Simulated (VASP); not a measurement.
These are PBEsol GGA, VASP's PBE PAW potentials (set 64) (plane waves; VASP 6.6.1) values and carry that method's errors.

VASP ran on this input.

POSCAR:
```
ZnSnP2
1
   -2.8191978915     2.8191978915     5.6132890825
    2.8191978915    -2.8191978915     5.6132890825
    2.8191978915     2.8191978915    -5.6132890825
Zn Sn P
2 2 4
Direct
  0.7500000000   0.2500000000   0.5000000000
  0.0000000000   0.0000000000   0.0000000000
  0.2500000000   0.7500000000   0.5000000000
  0.5000000000   0.5000000000   0.0000000000
  0.1012077721   0.1250000000   0.4762077721
  0.6487922279   0.6250000000   0.5237922279
  0.3750000000   0.8987922279   0.0237922279
  0.8750000000   0.3512077721   0.9762077721
```

**INCAR**
```
SYSTEM=ZnSnP2
PREC=Accurate; ENCUT=400; LREAL=F
LASPH=T
EDIFF=1E-6; NELM=100; ALGO=Normal
LMAXMIX=4
ISMEAR=0; SIGMA=0.05
GGA=PS
IBRION=2; NSW=60; ISIF=3
EDIFFG=-0.02
LWAVE=F; LCHARG=F
```

KPOINTS:
```
Automatic mesh
0
Gamma
5 5 5
0 0 0
```

POTCAR, in this order: Zn Sn_d P (PBE.64 set). Program: vasp_std.

What VASP printed:

### OUTCAR
```
 ion  position               nearest neighbor table
   1  0.750  0.250  0.500-   5 2.36   6 2.36   7 2.36   8 2.36
   2  0.000  0.000  0.000-   5 2.36   6 2.36   7 2.36   8 2.36
   3  0.250  0.750  0.500-   7 2.52   5 2.52   6 2.52   8 2.52
   4  0.500  0.500  0.000-   6 2.52   7 2.52   8 2.52   5 2.52
   5  0.101  0.125  0.476-   1 2.36   2 2.36   4 2.52   3 2.52
   6  0.649  0.625  0.524-   1 2.36   2 2.36   3 2.52   4 2.52
   7  0.375  0.899  0.024-   1 2.36   2 2.36   4 2.52   3 2.52
   8  0.875  0.351  0.976-   1 2.36   2 2.36   3 2.52   4 2.52
  LATTYP: Found a body centered tetragonal cell.
 ALAT       =     5.6383957830
 C/A-ratio  =     1.9910943816
 Subroutine PRICEL returns:
 Original cell was already a primitive cell.
 Subroutine GETGRP returns: Found  8 space group operations
The static configuration has the point symmetry S_4 .
 The point group associated with its full space group is D_2d.
The dynamic configuration has the point symmetry S_4 .
 Subroutine INISYM returns: Found  8 space group operations
 Subroutine IBZKPT returns following result:
 Found     18 irreducible k-points:

 Following reciprocal coordinates:
            Coordinates               Weight
  0.000000  0.000000  0.000000      1.000000
  0.200000  0.000000 -0.000000      8.000000
  0.400000  0.000000 -0.000000      8.000000
  0.200000  0.200000 -0.000000      8.000000
  0.400000  0.200000  0.000000     16.000000
 -0.400000  0.200000 -0.000000     16.000000
 -0.200000  0.200000  0.000000      4.000000
  0.400000  0.400000  0.000000      8.000000
 -0.400000  0.400000  0.000000      4.000000
  0.200000  0.200000  0.200000      8.000000
 -0.200000  0.200000  0.200000      4.000000
 -0.400000  0.400000  0.200000      8.000000
 -0.200000  0.400000  0.200000      8.000000
 -0.400000 -0.400000  0.200000      8.000000
 -0.200000 -0.400000  0.200000      8.000000
 -0.200000 -0.200000  0.200000      2.000000
 -0.400000  0.400000  0.400000      4.000000
 -0.400000 -0.400000  0.400000      2.000000
   k-points           NKPTS =     18   k-points in BZ     NKDIM =     18   number of bands    NBANDS=     43
   number of dos      NEDOS =    301   number of ions     NIONS =      8
   total plane-waves  NPLWV = 110592
   dimension x,y,z NGX =    48 NGY =   48 NGZ =   48
   dimension x,y,z NGXF=    96 NGYF=   96 NGZF=   96
   ions per type =               2   2   4
   PREC   = accura    normal or accurate (medium, high low for compatibility)
   ISTART =      0    job   : 0-new  1-cont  2-samecut
   ICHARG =      2    charge: 1-file 2-atom 10-const
   ISPIN  =      1    spin polarized calculation?
   LNONCOLLINEAR =      F non collinear calculations
   LSORBIT =      F    spin-orbit coupling
   INIWAV =      1    electr: 0-lowe 1-rand  2-diag
   ENCUT  =  400.0 eV  29.40 Ry    5.42 a.u.  11.23 11.23 11.23*2*pi/ulx,y,z
   NELM   =    100;   NELMIN=  2; NELMDL= -5     # of ELM steps
   EDIFF  = 0.1E-05   stopping-criterion for ELM
   LREAL  =      F    real-space projection
   NLSPLINE    = F    spline interpolate recip. space projectors
   LMAXMIX     =    4 max onsite mixed and CHGCAR
   VOSKOWN=      0    Vosko Wilk Nusair interpolation
   EDIFFG = -.2E-01   stopping-criterion for IOM
   NSW    =     60    number of steps for IOM
   NBLOCK =      1;   KBLOCK =     60    inner block; outer block
   IBRION =      2    ionic relax: 0-MD 1-quasi-New 2-CG
   NFREE  =      1    steps in history (QN), initial steepest desc. (CG)
   ISIF   =      3    stress and relaxation
   ISYM   =      2    0-nonsym 1-usesym 2-fastsym
   TEIN   =    0.0    initial temperature
   TEBEG  =    0.0;   TEEND  =   0.0 temperature during run
   SMASS  =  -3.00    Nose mass-parameter (am)
   PSTRESS=    0.0 pullay stress
   NELECT =      72.0000    total number of electrons
   EFERMI =   0.00;   METHOD = LEGACY
...
```

**OSZICAR**
```
       N       E                     dE             d eps       ncg     rms          rms(c)
DAV:   1     0.593193196040E+03    0.59319E+03   -0.28976E+04  1564   0.179E+03
DAV:   2     0.509676569753E+02   -0.54223E+03   -0.53080E+03  1556   0.469E+02
DAV:   3    -0.332697191974E+02   -0.84237E+02   -0.82212E+02  1754   0.173E+02
DAV:   4    -0.375286828263E+02   -0.42590E+01   -0.42402E+01  1872   0.405E+01
DAV:   5    -0.376327074775E+02   -0.10402E+00   -0.10392E+00  1949   0.676E+00    0.105E+01
DAV:   6    -0.361869786503E+02    0.14457E+01   -0.39987E+00  2117   0.378E+01    0.713E+00
DAV:   7    -0.361746007052E+02    0.12378E-01   -0.29979E+00  1880   0.925E+00    0.315E+00
DAV:   8    -0.361516668308E+02    0.22934E-01   -0.11645E-01  1821   0.212E+00    0.153E+00
DAV:   9    -0.361472079287E+02    0.44589E-02   -0.38762E-02  2152   0.130E+00    0.213E-01
DAV:  10    -0.361471817632E+02    0.26165E-04   -0.27580E-03  1853   0.531E-01    0.113E-01
DAV:  11    -0.361473352511E+02   -0.15349E-03   -0.56219E-04  1928   0.230E-01    0.515E-02
DAV:  12    -0.361473634189E+02   -0.28168E-04   -0.14741E-04  1832   0.151E-01    0.115E-02
DAV:  13    -0.361473668185E+02   -0.33996E-05   -0.21997E-05  1736   0.338E-02    0.652E-03
DAV:  14    -0.361473677830E+02   -0.96451E-06   -0.45353E-06  1536   0.133E-02
   1 F= -.36147368E+02 E0= -.36147368E+02  d E =-.361474E+02
       N       E                     dE             d eps       ncg     rms          rms(c)
DAV:   1    -0.361517650525E+02   -0.43982E-02   -0.95966E-02  1856   0.314E+00    0.436E-01
DAV:   2    -0.361491029795E+02    0.26621E-02   -0.14367E-02  1869   0.187E+00    0.211E-01
DAV:   3    -0.361483423579E+02    0.76062E-03   -0.11902E-03  1909   0.429E-01    0.940E-02
DAV:   4    -0.361481653132E+02    0.17704E-03   -0.33894E-04  2152   0.179E-01    0.221E-02
DAV:   5    -0.361481674443E+02   -0.21310E-05   -0.90355E-05  1789   0.963E-02    0.971E-03
DAV:   6    -0.361481685882E+02   -0.11440E-05   -0.13767E-05  1776   0.336E-02    0.379E-03
DAV:   7    -0.361481684031E+02    0.18516E-06   -0.10450E-06   927   0.151E-02
   2 F= -.36148168E+02 E0= -.36148168E+02  d E =-.800620E-03
       N       E                     dE             d eps       ncg     rms          rms(c)
DAV:   1    -0.361490627024E+02   -0.89411E-03   -0.19842E-02  1853   0.143E+00    0.198E-01
DAV:   2    -0.361485117218E+02    0.55098E-03   -0.29681E-03  1868   0.857E-01    0.958E-02
DAV:   3    -0.361483553425E+02    0.15638E-03   -0.24751E-04  1900   0.197E-01    0.427E-02
DAV:   4    -0.361483206832E+02    0.34659E-04   -0.73581E-05  2301   0.818E-02    0.102E-02
DAV:   5    -0.361483217869E+02   -0.11037E-05   -0.20328E-05  1780   0.455E-02    0.436E-03
DAV:   6    -0.361483221934E+02   -0.40651E-06   -0.27091E-06  1265   0.155E-02
   3 F= -.36148322E+02 E0= -.36148322E+02  d E =-.954410E-03
       N       E                     dE             d eps       ncg     rms          rms(c)
DAV:   1    -0.361512031785E+02   -0.28814E-02   -0.79151E-02  1844   0.285E+00    0.396E-01
DAV:   2    -0.361489982957E+02    0.22049E-02   -0.11861E-02  1865   0.170E+00    0.192E-01
DAV:   3    -0.361483692501E+02    0.62905E-03   -0.98691E-04  1903   0.391E-01    0.854E-02
DAV:   4    -0.361482241104E+02    0.14514E-03   -0.28215E-04  2146   0.162E-01    0.203E-02
DAV:   5    -0.361482259645E+02   -0.18541E-05   -0.74708E-05  1774   0.876E-02    0.887E-03
DAV:   6    -0.361482269705E+02   -0.10060E-05   -0.11278E-05  1622   0.306E-02    0.345E-03
DAV:   7    -0.361482268038E+02    0.16669E-06   -0.97226E-07   894   0.145E-02
   4 F= -.36148227E+02 E0= -.36148227E+02  d E =-.859021E-03
       N       E                     dE             d eps       ncg     rms          rms(c)
DAV:   1    -0.361496702144E+02   -0.14432E-02   -0.34967E-02  1841   0.190E+00    0.263E-01
DAV:   2    -0.361487020335E+02    0.96818E-03   -0.52235E-03  1857   0.113E+00    0.127E-01
DAV:   3    -0.361484213388E+02    0.28069E-03   -0.43781E-04  2004   0.258E-01    0.566E-02
DAV:   4    -0.361483514718E+02    0.69867E-04   -0.12296E-04  2250   0.108E-01    0.134E-02
DAV:   5    -0.361483503390E+02    0.11328E-05   -0.35923E-05  1766   0.601E-02    0.584E-03
DAV:   6    -0.361483500059E+02    0.33302E-06   -0.51647E-06  1389   0.212E-02
   5 F= -.36148350E+02 E0= -.36148350E+02  d E =-.982223E-03
       N       E                     dE             d eps       ncg     rms          rms(c)
DAV:   1    -0.361524409947E+02   -0.40907E-02   -0.10535E-01  1882   0.317E+00    0.447E-01
DAV:   2    -0.361496830922E+02    0.27579E-02   -0.14408E-02  1831   0.185E+00    0.218E-01
DAV:   3    -0.361488414469E+02    0.84165E-03   -0.12306E-03  1929   0.430E-01    0.954E-02
DAV:   4    -0.361486515024E+02    0.18994E-03   -0.34404E-04  2112   0.174E-01    0.224E-02
DAV:   5    -0.361486494256E+02    0.20769E-05   -0.94089E-05  1708   0.103E-01    0.923E-03
DAV:   6    -0.361486494115E+02    0.14090E-07   -0.16551E-05  1745   0.433E-02    0.455E-03
DAV:   7    -0.361486496698E+02   -0.25837E-06   -0.21600E-06  1300   0.229E-02
   6 F= -.36148650E+02 E0= -.36148650E+02  d E =-.299664E-03
```

**OUTCAR**
```
------------------------ aborting loop because EDIFF is reached ----------------------------------------
  FORCE on cell =-STRESS in cart. coord.  units (eV):
  Direction    XX          YY          ZZ          XY          YZ          ZX
  --------------------------------------------------------------------------------------
  Total       -0.0370073     -0.0370073     -0.0686970      0.0000000      0.0000000      0.0000000
  in kB       -0.3327436     -0.3327436     -0.6176753      0.0000000      0.0000000      0.0000000
  external PRESSURE =      -0.4277208 kB  Pullay stress =       0.0000000 kB
  volume of cell :      178.19
      direct lattice vectors                 reciprocal lattice vectors
    -2.810321937  2.810321937  5.640477180     0.000000000  0.177915560  0.088644982
     2.810321937 -2.810321937  5.640477180     0.177915560  0.000000000  0.088644982
     2.810321937  2.810321937 -5.640477180     0.177915560  0.177915560  0.000000000
 POSITION                                       TOTAL-FORCE (eV/Angst)
 -----------------------------------------------------------------------------------
      0.00000      2.81032      2.82024        -0.000000      0.000000     -0.000000
      5.62064      0.00000      0.00000        -0.000000      0.000000      0.000000
      2.81032      0.00000      2.82024        -0.000000      0.000000     -0.000000
      2.81032      2.81032      0.00000        -0.000000      0.000000     -0.000000
      1.40516      1.27055     -1.41012        -0.000000     -0.006879     -0.000000
      1.40516      1.53977      4.23036        -0.000000      0.006879     -0.000000
      1.53977     -1.40516      7.05060         0.006879      0.000000     -0.000000
      1.27055      4.21548      1.41012        -0.006879      0.000000     -0.000000
 -----------------------------------------------------------------------------------
    total drift:                               -0.000007     -0.000007      0.000002
  FREE ENERGIE OF THE ION-ELECTRON SYSTEM (eV)
  ---------------------------------------------------
  free  energy   TOTEN  =       -36.1486496698 eV

  energy  without entropy=      -36.1486496698  energy(sigma->0) =      -36.14864967

 reached required accuracy - stopping structural energy minimisation
```
(Selected blocks of OUTCAR.)

**CONTCAR**
```
ZnSnP2
   1.00000000000000
    -2.8103219366362167    2.8103219366362167    5.6404771799188556
     2.8103219366362167   -2.8103219366362167    5.6404771799188556
     2.8103219366362167    2.8103219366362167   -5.6404771799188556
  Zn              Sn              P
     2     2     4
Direct
     0.7500000000000000    0.2500000000000000    0.5000000000000000
     0.0000000000000000    1.0000000000000000    1.0000000000000000
     0.2500000000000000    0.7500000000000000    0.5000000000000000
     0.5000000000000000    0.5000000000000000    1.0000000000000000
     0.1010501958984349    0.1250000000000000    0.4760501958984348
     0.6489498041015650    0.6250000000000000    0.5239498041015650
     0.3750000000000000    0.8989498041015650    0.0239498041015651
     0.8750000000000000    0.3510501958984348    0.9760501958984350
```

The structure was generated: ZnSnP2 was put into the chalcopyrite type (I-42d), which need not be its known phase. This run relaxes it. Symmetry was kept, so distortions that lower it aren't found. The start is the result of an earlier pass.
